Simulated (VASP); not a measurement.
These are PBEsol GGA, VASP's PBE PAW potentials (set 64) (plane waves; VASP) values and carry that method's errors.

Input for VASP

### INCAR
```
# general
SYSTEM =TlBiS2
PREC   =Accurate
ENCUT  =400   # plane-wave cut-off (eV)
LREAL  =F   # projection in real space or not
LASPH  =T

# electronic loop
EDIFF  =1E-7   # SCF stop (eV)
NELM   =100   # most electronic steps
ALGO   =Normal   # blocked Davidson
LMAXMIX=4   # l cut-off of mixed one-centre charges

# smearing
ISMEAR =-5   # tetrahedra, Bloechl

# functional
GGA    =PS

# ions
ISIF   =2   # forces and stress, cell fixed

# output
LWAVE  =F
LCHARG =T
LORBIT =11   # lm-projected
NEDOS  =601

# other
LEFG   =T
```

File KPOINTS:
```
Automatic mesh
0
Gamma
7 7 7
0 0 0
```

### POSCAR
```
TlBiS2
7.6094550
  0.2679581937   0.1547057335   0.9509283016
 -0.2679581937   0.1547057335   0.9509283016
  0.0000000000  -0.3094114670   0.9509283016
Tl Bi S
1 1 2
Cart
  0.0000000000   0.0000000000   1.4263924524
  0.0000000000   0.0000000000   0.0000000000
  0.0000000000   0.0000000000   0.7446118288
  0.0000000000  -0.0000000000   2.1081730761
```

POTCAR, in this order: Tl_d Bi_d S (PBE.64 set). Program: vasp_std.

What VASP printed:

File OSZICAR:
```
       N       E                     dE             d eps       ncg     rms          rms(c)
DAV:   1     0.293619172563E+03    0.29362E+03   -0.17335E+04  2112   0.138E+03
DAV:   2     0.539342060551E+01   -0.28823E+03   -0.28511E+03  2392   0.374E+02
DAV:   3    -0.176135490226E+02   -0.23007E+02   -0.22791E+02  2592   0.108E+02
DAV:   4    -0.181888047604E+02   -0.57526E+00   -0.57471E+00  2544   0.199E+01
DAV:   5    -0.182083959269E+02   -0.19591E-01   -0.19590E-01  2976   0.345E+00    0.715E+00
DAV:   6    -0.173740667551E+02    0.83433E+00   -0.27788E+00  2696   0.878E+00    0.534E+00
DAV:   7    -0.173839448842E+02   -0.98781E-02   -0.41521E-01  2456   0.281E+00    0.237E+00
DAV:   8    -0.173810210723E+02    0.29238E-02   -0.31969E-02  2688   0.138E+00    0.615E-01
DAV:   9    -0.173806572415E+02    0.36383E-03   -0.44481E-03  2608   0.445E-01    0.138E-01
DAV:  10    -0.173807274570E+02   -0.70215E-04   -0.57850E-04  2584   0.135E-01    0.701E-02
DAV:  11    -0.173808154886E+02   -0.88032E-04   -0.19789E-04  2696   0.827E-02    0.251E-02
DAV:  12    -0.173808023165E+02    0.13172E-04   -0.55264E-05  2896   0.467E-02    0.597E-03
DAV:  13    -0.173808034836E+02   -0.11671E-05   -0.74311E-06  2552   0.120E-02    0.284E-03
DAV:  14    -0.173808034698E+02    0.13799E-07   -0.54359E-07  2584   0.494E-03
   1 F= -.17380803E+02 E0= -.17380803E+02  d E =0.000000E+00
```

**OUTCAR**
```
------------------------ aborting loop because EDIFF is reached ----------------------------------------
  FORCE on cell =-STRESS in cart. coord.  units (eV):
  Direction    XX          YY          ZZ          XY          YZ          ZX
  --------------------------------------------------------------------------------------
  Total        0.0530521      0.0530521     -0.0232252      0.0000000      0.0000000      0.0000000
  in kB        0.8156053      0.8156053     -0.3570569      0.0000000      0.0000000      0.0000000
  external PRESSURE =       0.4247179 kB  Pullay stress =       0.0000000 kB
  volume of cell :      104.22
      direct lattice vectors                 reciprocal lattice vectors
     2.039015817  1.177226317  7.236046120     0.245216342  0.141575723  0.046065673
    -2.039015817  1.177226317  7.236046120    -0.245216342  0.141575723  0.046065673
     0.000000000 -2.354452635  7.236046120     0.000000000 -0.283151445  0.046065673
  FREE ENERGIE OF THE ION-ELECTRON SYSTEM (eV)
  ---------------------------------------------------
  free  energy   TOTEN  =       -17.3808034698 eV

  energy  without entropy=      -17.3808034698  energy(sigma->0) =      -17.38080347

 total charge

# of ion       s       p       d       tot
------------------------------------------
    1        1.268   0.211   9.665  11.144
    2        1.632   0.995   9.980  12.608
    3        1.353   2.298   0.000   3.652
    4        1.353   2.298   0.000   3.652
--------------------------------------------------
tot          5.607   5.803  19.645  31.055

 Electric field gradients after diagonalization (V/A^2)
 (convention: |V_zz| > |V_xx| > |V_yy|)
----------------------------------------------------------------------
 ion       V_xx      V_yy      V_zz     asymmetry (V_yy - V_xx)/ V_zz
----------------------------------------------------------------------
   1      27.575    27.574   -55.149       0.000
   2      -3.808    -3.808     7.616       0.000
   3       0.877     0.877    -1.754       0.000
   4       0.877     0.877    -1.754       0.000
```
(Selected blocks of OUTCAR.)

The structure comes from a computed database's TlBiS2 entry (R-3m); how it stands against other phases isn't given here. It was relaxed first.
